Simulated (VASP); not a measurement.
Here is the system:

```
CELL_PARAMETERS angstrom
      1.80540    -3.12704     0.00000
      1.80540     3.12704     0.00000
      0.00000     0.00000     6.13020
ATOMIC_POSITIONS crystal
  Ti 0.00000 0.00000 0.00000
  Se 0.33333 0.66667 0.25500
  Se 0.66667 0.33333 0.74500
```

The numbers are results of PBE GGA with D3 dispersion (Becke-Johnson damping), VASP's PBE PAW potentials (set 64) (plane waves; VASP), not measurements. Numerical set-up: 400 eV cut-off, 9×9×5 Γ-centred mesh, first-order Methfessel-Paxton smearing of 0.10 eV, potentials Ti_sv Se.

Give the stress tensor in GPa (positive for a compressed cell).

```
-6.49   0.00   0.00
 0.00  -6.49   0.00
 0.00   0.00  -5.37
```
The pressure is its mean diagonal, -6.12 GPa.

The compound is TiSe2 in the 1T layered structure. The cell was not relaxed at this level. The run is one of a series of settings (IVDW = 12 against the base run), some of them coarse on purpose.
